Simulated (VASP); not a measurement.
# Rh₁₂O: convergence, nudged elastic band

Rh₁₂O, slab, 13 atoms in the cell. PBEsol, nudged elastic band; PAW potentials Rh_pv, O (PBE set). VASP 6.6.1.

Wanted: barrier within 0.02 eV.

Path: O hops from a fcc site to the next hcp site of Rh(111); Moving images: 1.

The series start from Cutoff ENCUT (eV): 400; k mesh: 4 × 4 × 1; SCF threshold EDIFF (eV): 1e-5; PREC: Normal; LREAL: no. Each series keeps the choices made before it, and each single choice may use up half of a tolerance. Times cover all steps of a run.

## Cutoff ENCUT (eV)

| Cutoff ENCUT (eV) | Barrier (eV) |
|---|---|
| 350 | 0.478 |
| 400 | 0.477 |
| 450 | 0.476 |
| 500 | 0.476 |
| 550 | 0.475 |
| 600 (reference) | 0.476 |

Chosen: 350, the loosest value from which every tighter one stays within half of the tolerance.

## k mesh

| k mesh | Barrier (eV) |
|---|---|
| 2 × 2 × 1 | 0.423 |
| 3 × 3 × 1 | 0.413 |
| 4 × 4 × 1 | 0.478 |
| 5 × 5 × 1 (reference) | 0.531 |

Chosen: 5 × 5 × 1; the next looser run is off by more than half of the tolerance, so convergence isn't shown beyond this value.

## All choices together

| Input | Barrier (eV) |
|---|---|
| chosen settings | 0.531 |
| reference settings throughout | 0.526 |

The chosen settings stay within the tolerance of the reference run, but the reference itself isn't shown to be converged in: k mesh, SCF threshold EDIFF (eV).

## The input

INCAR.step1:
```
PREC = Normal ; ENCUT = 350
EDIFF = 1E-5 ; ISMEAR = 1
SIGMA = 0.1 ; LREAL = False
LASPH = True ; NELM = 100
ALGO = Normal ; LWAVE = False
LCHARG = False ; GGA = PS
IBRION = 2 ; NSW = 100
ISIF = 2 ; EDIFFG = -0.02
POTIM = 0.5 ; KPAR = 8
```

INCAR.step3, as INCAR.step1 but for:
```
- IBRION = 2
- NSW = 100
- ISIF = 2
- EDIFFG = -0.02
- POTIM = 0.5
+ IBRION = 1
+ POTIM = 0.3
+ NSW = 200
+ EDIFFG = -0.05
+ SPRING = -5
+ IMAGES = 1
```

KPOINTS:
```
Automatic mesh
0
Gamma
  5 5 1
  0 0 0
```

00/POSCAR:
```
Rh12O
1.0
    5.3679304187      0.0000000000      0.0000000000
    2.6839652093      4.6487641083      0.0000000000
    0.0000000000      0.0000000000     19.5528968335
Rh O
12 1
Selective dynamics
Direct
    0.1666666667      0.1666666667      0.3068599017  F F F
    0.6666666667      0.1666666667      0.3068599017  F F F
    0.1666666667      0.6666666667      0.3068599017  F F F
    0.6666666667      0.6666666667      0.3068599017  F F F
    0.8325734436      0.3337132781      0.4143176353  T T T
    0.3337132781      0.3337132781      0.4143176353  T T T
    0.8333333333      0.8333333333      0.4168354880  T T T
    0.3337132781      0.8325734436      0.4143176353  T T T
    0.9992064931      0.9992064931      0.5261747783  T T T
    0.5015870138      0.9992064931      0.5261747783  T T T
    0.9992064931      0.5015870138      0.5261747783  T T T
    0.5000000000      0.5000000000      0.5234337707  T T T
    0.1666666667      0.1666666667      0.5902813758  T T T
```

01/POSCAR:
```
Rh12O
1.0
    5.3679304187      0.0000000000      0.0000000000
    2.6839652093      4.6487641083      0.0000000000
    0.0000000000      0.0000000000     19.5528968335
Rh O
12 1
Selective dynamics
Direct
    0.1666666667      0.1666666667      0.3068599017  F F F
    0.6666666667      0.1666666667      0.3068599017  F F F
    0.1666666667      0.6666666667      0.3068599017  F F F
    0.6666666667      0.6666666667      0.3068599017  F F F
    0.8328721407      0.3335634682      0.4133672293  T T T
    0.3334346220      0.3340026018      0.4149105210  T T T
    0.8336871350      0.8331610946      0.4160696151  T T T
    0.3334345631      0.8325627709      0.4149105447  T T T
    1.0011338643      0.9907878590      0.5251068839  T T T
    0.5005886977      0.9997024903      0.5240294761  T T T
    1.0011338112      0.5080787824      0.5251067609  T T T
    0.4972300218      0.5013884456      0.5252669081  T T T
   -0.0004698245      0.2502311907      0.5926860246  T T T
```

02/POSCAR:
```
Rh12O
1.0
    5.3679304187      0.0000000000      0.0000000000
    2.6839652093      4.6487641083      0.0000000000
    0.0000000000      0.0000000000     19.5528968335
Rh O
12 1
Selective dynamics
Direct
    0.1666666667      0.1666666667      0.3068599017  F F F
    0.6666666667      0.1666666667      0.3068599017  F F F
    0.1666666667      0.6666666667      0.3068599017  F F F
    0.6666666667      0.6666666667      0.3068599017  F F F
    0.8333333333      0.3333333333      0.4125888663  T T T
    0.3327121910      0.3345756178      0.4156706786  T T T
    0.8345756178      0.8327121910      0.4156706786  T T T
    0.3327121910      0.8327121910      0.4156706786  T T T
    1.0030329570      0.9939340860      0.5271114628  T T T
    0.5000000000      1.0000000000      0.5219258550  T T T
    1.0030329570      0.5030329570      0.5271114628  T T T
    0.4939340860      0.5030329570      0.5271114628  T T T
   -0.1666666667      0.3333333333      0.5878117930  T T T
```

POSCAR.step1:
```
Rh12O
1.0
    5.3679304187      0.0000000000      0.0000000000
    2.6839652093      4.6487641083      0.0000000000
    0.0000000000      0.0000000000     19.5528968335
Rh O
12 1
Selective dynamics
Direct
    0.1666666667      0.1666666667      0.3068599017  F F F
    0.6666666667      0.1666666667      0.3068599017  F F F
    0.1666666667      0.6666666667      0.3068599017  F F F
    0.6666666667      0.6666666667      0.3068599017  F F F
   -0.1666666667      0.3333333333      0.4189378426  T T T
    0.3333333333      0.3333333333      0.4189378426  T T T
   -0.1666666667      0.8333333333      0.4189378426  T T T
    0.3333333333      0.8333333333      0.4189378426  T T T
    0.0000000000      0.0000000000      0.5310157836  T T T
    0.5000000000      0.0000000000      0.5310157836  T T T
    0.0000000000      0.5000000000      0.5310157836  T T T
    0.5000000000      0.5000000000      0.5310157836  T T T
    0.1666666667      0.1666666667      0.6019775168  T T T
```

POSCAR.step2:
```
Rh12O
1.0
    5.3679304187      0.0000000000      0.0000000000
    2.6839652093      4.6487641083      0.0000000000
    0.0000000000      0.0000000000     19.5528968335
Rh O
12 1
Selective dynamics
Direct
    0.1666666667      0.1666666667      0.3068599017  F F F
    0.6666666667      0.1666666667      0.3068599017  F F F
    0.1666666667      0.6666666667      0.3068599017  F F F
    0.6666666667      0.6666666667      0.3068599017  F F F
   -0.1666666667      0.3333333333      0.4189378426  T T T
    0.3333333333      0.3333333333      0.4189378426  T T T
   -0.1666666667      0.8333333333      0.4189378426  T T T
    0.3333333333      0.8333333333      0.4189378426  T T T
    0.0000000000      0.0000000000      0.5310157836  T T T
    0.5000000000      0.0000000000      0.5310157836  T T T
    0.0000000000      0.5000000000      0.5310157836  T T T
    0.5000000000      0.5000000000      0.5310157836  T T T
   -0.1666666667      0.3333333333      0.6019775168  T T T
```

Commands (each step's output is kept before the next begins):
```
cat potpaw_PBE.64/Rh_pv/POTCAR potpaw_PBE.64/O/POTCAR > POTCAR
cp INCAR.step1 INCAR
cp POSCAR.step1 POSCAR
mpirun -np 8 vasp_std > vasp.out
cp POSCAR.step2 POSCAR
mpirun -np 8 vasp_std > vasp.out
# 00 and 02 hold the relaxed ends; the images between are interpolated (pair-distance (IDPP))
cp INCAR.step3 INCAR
mpirun -np 8 vasp_std > vasp.out
```

Limits: the slab is thin and the surface cell small, so the value carries both errors; a single image in the middle can't show two humps with a dip between them, and says nothing of the springs.

The chosen input took VASP 6.6.1 788 s on 8 cores (Intel Xeon Platinum 8488C (Sapphire Rapids)), a shared host.
